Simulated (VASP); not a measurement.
# BaCd2As2: structure and properties in VASP, part 3 of 4

What structure does BaCd2As2 take at this level, and what are its properties? The start is a computed cell from the Materials Project.

VASP 6.6.1, plane waves and PAW; the level of theory is named at each step.

So far, gap on the k-mesh (eV): step 2 (relaxing cell and atoms (AM05)) 0.243; step 3 (second relaxation) 0.246; step 4 (density, ELF and potential (AM05)) 0.246. The relaxed cell has a = 4.514, c = 7.641 Å (conventional setting).

### Step 5. Band structure (AM05)

Level of this step: AM05; plane waves and PAW (Ba_sv, Cd, As) (VASP).

Levels along the symmetry lines show where the bands peak and cross; KPOINTS_OPT computes them in the converged potential.

The input, INCAR:

```
SYSTEM = BaCd2As2
PREC = Accurate
ENCUT = 400
EDIFF = 1E-06
NELM = 100
ISMEAR = 1
SIGMA = 0.2
LREAL = .FALSE.
ALGO = Normal
GGA = AM
NBANDS = 37
LORBIT = 11
LWAVE = .FALSE.
LCHARG = .FALSE.
KPAR = 4
```

The input, POSCAR:

```
BaCd2As2
1.0
    4.5135363115      0.0000000000      0.0000000000
   -2.2567681558      3.9088371066      0.0000000000
    0.0000000000      0.0000000000      7.6413310683
Ba Cd As
1 2 2
Direct
    0.0000000000      0.0000000000      0.0000000000
    0.6666666700      0.3333333300      0.3707542473
    0.3333333300      0.6666666700      0.6292457527
    0.6666666700      0.3333333300      0.7371056936
    0.3333333300      0.6666666700      0.2628943064
```

The input, KPOINTS:

```
Automatic mesh
0
Gamma
5 5 3
0 0 0
```

The input, KPOINTS_OPT:

```
Line mode
16
Line-mode
Reciprocal
  0.00000000   0.00000000   0.00000000 GAMMA
  0.50000000   0.00000000   0.00000000 M

  0.50000000   0.00000000   0.00000000 M
  0.33333333   0.33333333   0.00000000 K

  0.33333333   0.33333333   0.00000000 K
  0.00000000   0.00000000   0.00000000 GAMMA

  0.00000000   0.00000000   0.00000000 GAMMA
  0.00000000   0.00000000   0.50000000 A

  0.00000000   0.00000000   0.50000000 A
  0.50000000   0.00000000   0.50000000 L

  0.50000000   0.00000000   0.50000000 L
  0.33333333   0.33333333   0.50000000 H

  0.33333333   0.33333333   0.50000000 H
  0.00000000   0.00000000   0.50000000 A

  0.50000000   0.00000000   0.50000000 L
  0.50000000   0.00000000   0.00000000 M

  0.33333333   0.33333333   0.00000000 K
  0.33333333   0.33333333   0.50000000 H
```

Potentials, in the order of the species: Ba_sv, Cd and As (PBE family, release 64).

The run is started by

```bash
mpirun -np 4 vasp_std
```

Log:

```text
[... set-up lines as in an earlier step ...]
 entering main loop
       N       E                     dE             d eps       ncg     rms          rms(c)
DAV:   1     0.244278601058E+03    0.24428E+03   -0.17278E+04   888   0.876E+02
DAV:   2    -0.561263166350E+01   -0.24989E+03   -0.23832E+03  1009   0.243E+02
DAV:   3    -0.178062019718E+02   -0.12194E+02   -0.12093E+02  1145   0.536E+01
DAV:   4    -0.180271330773E+02   -0.22093E+00   -0.22057E+00  1185   0.518E+00
DAV:   5    -0.180297195237E+02   -0.25864E-02   -0.25863E-02  1024   0.497E-01    0.772E+00
DAV:   6    -0.165557355395E+02    0.14740E+01   -0.26363E+00  1004   0.122E+01    0.658E+00
DAV:   7    -0.165049055784E+02    0.50830E-01   -0.67230E-01  1038   0.319E+00    0.351E+00
DAV:   8    -0.165044222051E+02    0.48337E-03   -0.57548E-02   997   0.170E+00    0.507E-01
DAV:   9    -0.165048507084E+02   -0.42850E-03   -0.73189E-03  1003   0.695E-01    0.123E-01
DAV:  10    -0.165054369573E+02   -0.58625E-03   -0.13189E-03   972   0.185E-01    0.768E-02
DAV:  11    -0.165056738056E+02   -0.23685E-03   -0.32039E-04  1023   0.690E-02    0.238E-02
DAV:  12    -0.165057251873E+02   -0.51382E-04   -0.58042E-05   972   0.275E-02    0.166E-02
DAV:  13    -0.165057296853E+02   -0.44980E-05   -0.75463E-06  1033   0.106E-02    0.380E-03
DAV:  14    -0.165057314892E+02   -0.18038E-05   -0.34785E-06   855   0.655E-03    0.251E-03
DAV:  15    -0.165057317481E+02   -0.25888E-06   -0.22203E-07   785   0.193E-03
   1 F= -.16505732E+02 E0= -.16505913E+02  d E =0.543540E-03
 Start KPOINTS_OPT (optional k-point list driver)
k-point batch [1-12\144]
       N       E                     dE             ncg
DAV:   1     0.298278256684E+03   -0.37682E+04      888
DAV:   2    -0.274542551109E+04   -0.30437E+04      990
DAV:   3    -0.290327853539E+04   -0.15785E+03     1152
DAV:   4    -0.290544331747E+04   -0.21648E+01     1112
DAV:   5    -0.290549720930E+04   -0.53892E-01     1041
DAV:   6    -0.290549939883E+04   -0.21895E-02     1082
DAV:   7    -0.290549947069E+04   -0.71861E-04      915
DAV:   8    -0.290549947364E+04   -0.29469E-05      751
DAV:   9    -0.290549947377E+04   -0.12712E-06      627
[...]
k-point batch [133-144\144]
       N       E                     dE             ncg
DAV:   1     0.913286395059E+02   -0.13551E+05      888
DAV:   2    -0.289034741039E+04   -0.29817E+04     1071
DAV:   3    -0.303001680698E+04   -0.13967E+03     1157
DAV:   4    -0.303147723353E+04   -0.14604E+01     1155
DAV:   5    -0.303150451999E+04   -0.27286E-01     1054
DAV:   6    -0.303150541782E+04   -0.89783E-03     1139
DAV:   7    -0.303150545052E+04   -0.32698E-04      955
DAV:   8    -0.303150545178E+04   -0.12596E-05      843
DAV:   9    -0.303150545183E+04   -0.50869E-07      600
```

Run time: 51 s. Hardware: 4 MPI ranks of Intel Xeon 6975P-C (Granite Rapids), shared host; peak memory 0.93 GiB.

OUTCAR, selected parts (step 5):

```text
   k-points           NKPTS =     12   k-points in BZ     NKDIM =     12   number of bands    NBANDS=     37

   NELECT =      44.0000    total number of electrons

 E-fermi :   2.9873

 k-point     1 :       0.0000    0.0000    0.0000
  band No.  band energies     occupation
    ...
     18       1.5977      2.00000
     19       1.5977      2.00000
     20       2.7278      2.06946
     21       2.8564      1.88598
     22       2.8564      1.88598
     23       3.1022      0.18331
     24       3.3149     -0.04263
     25       4.7684     -0.00000
     26       5.4817     -0.00000
     27       5.4817     -0.00000
    ...

  Total        0.0166923      0.0166923      0.0084902     -0.0000000      0.0000000      0.0000000
  in kB        0.1983779      0.1983779      0.1009008     -0.0000000      0.0000000      0.0000000
  external PRESSURE =       0.1658855 kB  Pullay stress =       0.0000000 kB

 POSITION                                       TOTAL-FORCE (eV/Angst)
 -----------------------------------------------------------------------------------
      0.00000      0.00000      0.00000         0.000000      0.000000     -0.000000
      2.25677      1.30295      2.83306        -0.000000      0.000000     -0.000143
     -0.00000      2.60589      4.80828        -0.000000      0.000000      0.000143
      2.25677      1.30295      5.63247        -0.000000      0.000000      0.003405
     -0.00000      2.60589      2.00886         0.000000     -0.000000     -0.003405
 -----------------------------------------------------------------------------------
    total drift:                               -0.000000      0.000000     -0.000000

  FREE ENERGIE OF THE ION-ELECTRON SYSTEM (eV)
  ---------------------------------------------------
  free  energy   TOTEN  =       -16.5057317481 eV

  energy  without entropy=      -16.5062752881  energy(sigma->0) =      -16.50591293

[... 8 parts as in an earlier step ...]

[... 8 further parts left out ...]
```

Spin-orbit coupling is off here; with elements this heavy it splits and shifts levels by tenths of an eV or more.

Numbers from this step:

```yaml
scf_cycles: 15
bands: 37
pressure: 0.01659 GPa
least_gap_on_mesh_and_path: 0.2458 eV
least_direct_gap_on_mesh_and_path: 0.2458 eV
```

Electronic bands along the path, in eV, zero at the valence-band top; v1 is the highest filled band, c1 the lowest empty one:

```
          point     v4     v3     v2     v1    c1    c2    c3    c4
              Γ  -1.26  -0.13   0.00   0.00  0.25  0.46  1.91  2.63
0.47 of the way  -2.17  -1.52  -0.89  -0.77  1.36  1.67  2.87  3.36
              M  -2.02  -1.96  -1.87  -1.37  0.88  2.77  2.78  4.11
0.47 of the way  -2.66  -1.95  -1.83  -1.35  1.83  2.60  2.83  4.16
              K  -3.44  -1.73  -1.73  -1.41  2.64  2.64  3.31  3.36
0.53 of the way  -2.44  -1.84  -1.35  -0.54  1.56  2.15  2.64  3.21
              Γ  -1.26  -0.13   0.00   0.00  0.25  0.46  1.91  2.63
0.53 of the way  -1.11  -1.11  -0.30  -0.30  0.31  1.26  2.37  2.66
              A  -0.82  -0.82  -0.69  -0.69  0.28  1.51  2.61  2.61
0.47 of the way  -1.63  -1.57  -1.20  -0.66  1.43  2.04  2.44  2.75
              L  -2.45  -2.29  -0.77  -0.76  0.95  1.86  2.02  3.04
0.47 of the way  -2.62  -2.29  -1.46  -1.06  1.33  2.50  2.69  2.93
              H  -2.92  -2.18  -1.74  -1.74  2.11  2.11  3.85  4.08
0.47 of the way  -2.09  -1.69  -1.23  -1.09  1.81  1.96  2.80  2.87
              A  -0.82  -0.82  -0.69  -0.69  0.28  1.51  2.61  2.61
      jump to L  -2.45  -2.29  -0.77  -0.76  0.95  1.86  2.02  3.04
0.47 of the way  -2.26  -2.16  -1.36  -0.99  1.00  2.29  2.45  3.12
              M  -2.02  -1.96  -1.87  -1.37  0.88  2.77  2.78  4.11
      jump to K  -3.44  -1.73  -1.73  -1.41  2.64  2.64  3.31  3.36
0.47 of the way  -3.27  -1.74  -1.74  -1.70  2.34  2.34  3.54  3.77
              H  -2.92  -2.18  -1.74  -1.74  2.11  2.11  3.85  4.08
```

Of the projections kept (Ba, Cd, As), the largest for each band there; the rest of the weight can lie on other orbitals:

| point | v4 | v3 | v2 | v1 | c1 | c2 | c3 | c4 |
| --- | --- | --- | --- | --- | --- | --- | --- | --- |
| Γ | As 0.64 | As 0.76 | As 0.80 | As 0.80 | As 0.51 | Cd 0.67 | Ba 0.71 | Ba 0.70 |
| M | As 0.64 | As 0.60 | As 0.68 | As 0.65 | Cd 0.39 | Cd 0.43 | As 0.53 | Ba 0.51 |
| K | As 0.63 | As 0.63 | As 0.63 | As 0.67 | Ba 0.36 | Ba 0.36 | Ba 0.46 | Ba 0.59 |
| Γ | As 0.64 | As 0.76 | As 0.80 | As 0.80 | As 0.51 | Cd 0.67 | Ba 0.71 | Ba 0.70 |
| A | As 0.65 | As 0.65 | As 0.72 | As 0.72 | Cd 0.68 | Cd 0.51 | Ba 0.76 | Ba 0.76 |
| L | As 0.63 | As 0.64 | As 0.75 | As 0.74 | Ba 0.69 | Cd 0.68 | As 0.41 | Cd 0.57 |

The path finds the gap of the mesh within 0.02 eV, so the mesh comes close to both band edges.

### Step 6. Total and projected DOS (AM05)

Here the states are counted by energy and projected on the atoms. The mesh is finer than in the run before.

INCAR: that of step 5 with these lines changed.

```diff
@@ -5,3 +5,3 @@
 NELM = 100
-ISMEAR = 1
+ISMEAR = -5
 SIGMA = 0.2
@@ -15 +15,2 @@
 KPAR = 4
+NEDOS = 2001
```

POSCAR is that of step 5.

The input, KPOINTS:

```
Automatic mesh
0
Gamma
7 7 4
0 0 0
```

The run is started by

```bash
mpirun -np 4 vasp_std
```

Log:

```text
[... set-up lines as in an earlier step ...]
 entering main loop
       N       E                     dE             d eps       ncg     rms          rms(c)
DAV:   1     0.245870270588E+03    0.24587E+03   -0.17321E+04  2072   0.877E+02
DAV:   2    -0.502167095440E+01   -0.25089E+03   -0.23973E+03  2375   0.245E+02
DAV:   3    -0.178593973486E+02   -0.12838E+02   -0.12729E+02  2670   0.547E+01
DAV:   4    -0.180463820286E+02   -0.18698E+00   -0.18660E+00  2795   0.509E+00
DAV:   5    -0.180489977335E+02   -0.26157E-02   -0.26156E-02  2459   0.484E-01    0.771E+00
DAV:   6    -0.165842847213E+02    0.14647E+01   -0.26225E+00  2363   0.122E+01    0.656E+00
DAV:   7    -0.165343726874E+02    0.49912E-01   -0.65278E-01  2375   0.316E+00    0.351E+00
DAV:   8    -0.165336446894E+02    0.72800E-03   -0.57201E-02  2358   0.169E+00    0.497E-01
DAV:   9    -0.165340432442E+02   -0.39855E-03   -0.72146E-03  2408   0.692E-01    0.122E-01
DAV:  10    -0.165346097841E+02   -0.56654E-03   -0.12911E-03  2332   0.185E-01    0.762E-02
DAV:  11    -0.165348345865E+02   -0.22480E-03   -0.30883E-04  2353   0.680E-02    0.237E-02
DAV:  12    -0.165348839273E+02   -0.49341E-04   -0.56253E-05  2331   0.272E-02    0.168E-02
DAV:  13    -0.165348880980E+02   -0.41707E-05   -0.72445E-06  2363   0.104E-02    0.371E-03
DAV:  14    -0.165348898412E+02   -0.17432E-05   -0.32580E-06  1977   0.645E-03    0.245E-03
DAV:  15    -0.165348901143E+02   -0.27315E-06   -0.24835E-07  1862   0.200E-03
   1 F= -.16534890E+02 E0= -.16534890E+02  d E =0.000000E+00
```

Elapsed: 22 s, on 4 MPI ranks; peak memory 0.96 GiB.

From OUTCAR (step 6):

```text
   k-points           NKPTS =     28   k-points in BZ     NKDIM =     28   number of bands    NBANDS=     37

   NELECT =      44.0000    total number of electrons

 E-fermi :   2.8609

 k-point     1 :       0.0000    0.0000    0.0000
  band No.  band energies     occupation
    ...
     18       1.5928      2.00000
     19       1.5929      2.00000
     20       2.7227      2.00000
     21       2.8502      2.00000
     22       2.8502      2.00000
     23       3.0997      0.00000
     24       3.3149      0.00000
     25       4.7675      0.00000
     26       5.4812      0.00000
     27       5.4812      0.00000
    ...

  Total        0.0101575      0.0101575      0.0219392     -0.0000000      0.0000000     -0.0000000
  in kB        0.1207153      0.1207153      0.2607341     -0.0000000      0.0000000     -0.0000000
  external PRESSURE =       0.1673882 kB  Pullay stress =       0.0000000 kB

 POSITION                                       TOTAL-FORCE (eV/Angst)
 -----------------------------------------------------------------------------------
      0.00000      0.00000      0.00000        -0.000000      0.000000      0.000000
      2.25677      1.30295      2.83306         0.000000      0.000000     -0.006461
     -0.00000      2.60589      4.80828        -0.000000     -0.000000      0.006461
      2.25677      1.30295      5.63247         0.000000      0.000000     -0.016224
     -0.00000      2.60589      2.00886         0.000000      0.000000      0.016224
 -----------------------------------------------------------------------------------
    total drift:                               -0.000000      0.000000     -0.000000

  FREE ENERGIE OF THE ION-ELECTRON SYSTEM (eV)
  ---------------------------------------------------
  free  energy   TOTEN  =       -16.5348901143 eV

  energy  without entropy=      -16.5348901143  energy(sigma->0) =      -16.53489011

[... 6 parts as in an earlier step ...]

[... 10 further parts left out ...]
```

Numbers from this step:

| Item | Value |
| --- | --- |
| irreducible k-points | 28 |
| free energy (TOTEN) | -16.53 eV |
| Fermi energy | 2.861 eV |
| pressure | 0.01674 GPa |
| gap on the k-mesh | 0.2495 eV |
| least direct gap on the k-mesh | 0.2495 eV |

The density of states has structure finer than the step of the table below, so its rows give means over 1 eV, whole bins alone (the curve runs from -12.0 to 4.23 eV). Peaks (eV: height): total -10.5: 16.3, -8.7: 40.1, -8.5: 44.2, -8.2: 24.6; As p -4.0: 0.959, -2.0: 1.65, -1.6: 1.28, -1.1: 1.55; Cd s -10.6: 0.212, -4.3: 1.27, 2.5: 0.488, 2.9: 0.535; Ba d -1.3: 0.211, 1.6: 0.495, 2.4: 0.642, 2.9: 0.895; Cd p -2.4: 0.300, -2.0: 0.483, -1.7: 0.267, 4.1: 0.280.

States under -12.0 eV and over 4.2 eV are left out. Density of states against energy, zero at the valence-band top; means over each step; 7 of 8 lines; values in states/eV/cell:

| energy (eV) | total | As p | Cd s | Ba d | Cd p | Cd d | As s |
| --- | --- | --- | --- | --- | --- | --- | --- |
| -11 | 2.53 | 0.00733 | 0.0585 | 0.00719 | 0.0269 | 0.379 | 1.12 |
| -10 | 1.46 | 0.00590 | 0.0182 | 0.00165 | 0.0167 | 0.294 | 0.602 |
| -9 | 9.73 | 0.0542 | 0.0184 | 0.00182 | 0.00479 | 8.92 | 0.0197 |
| -8 | 10.2 | 0.0344 | 0.0272 | 0.00602 | 0.0178 | 9.00 | 0.405 |
| -7 | 0 | 0 | 0 | 0 | 0 | 0 | 0 |
| -6 | 0 | 0 | 0 | 0 | 0 | 0 | 0 |
| -5 | 0.231 | 0.0365 | 0.0463 | 0.00392 | 0.00416 | 0.00645 | 0.00458 |
| -4 | 3.16 | 0.501 | 0.625 | 0.0424 | 0.0510 | 0.111 | 0.133 |
| -3 | 0.943 | 0.204 | 0.0700 | 0.0149 | 0.0660 | 0.0224 | 0.00908 |
| -2 | 3.91 | 1.04 | 0.0510 | 0.121 | 0.286 | 0.105 | 0.0196 |
| -1 | 3.53 | 1.13 | 0.0131 | 0.138 | 0.166 | 0.165 | 0.00907 |
| 0 | 0.214 | 0.0762 | 0.00222 | 0.00614 | 0.00818 | 0.0121 | 0.00105 |
| 1 | 1.14 | 0.0800 | 0.109 | 0.177 | 0.0308 | 0.0286 | 0.0477 |
| 2 | 3.15 | 0.269 | 0.312 | 0.466 | 0.0955 | 0.0616 | 0.122 |
| 3 | 3.80 | 0.352 | 0.311 | 0.650 | 0.161 | 0.0725 | 0.102 |

The gap on this mesh is 0.25 eV. In the top eV of the valence band the largest shares in the PAW spheres are As p 34 % and Cd d 5 %. The rest lies in smaller channels or between the spheres.

(Part 3 of 4 ends here.)

[Lines on the potential files, build, host, timing and source positions are cut from VASP's logs without a mark.]

[Logs are printed without paths, hosts, clocks, repeated set-up lines and the standing remarks that a program may print on its own settings, such as how far it seeks lower states.]

[Hosts, paths, dates, database ids (printed as entryN), source tags and the programs' standing remarks are cut or masked in the printed files.]

[A measured line is paired with the nearest computed mode of its activity, which favours agreement.]

[In band tables of VASP the shares of atoms and orbitals are scaled to a sum of 1 inside the atoms' spheres.]
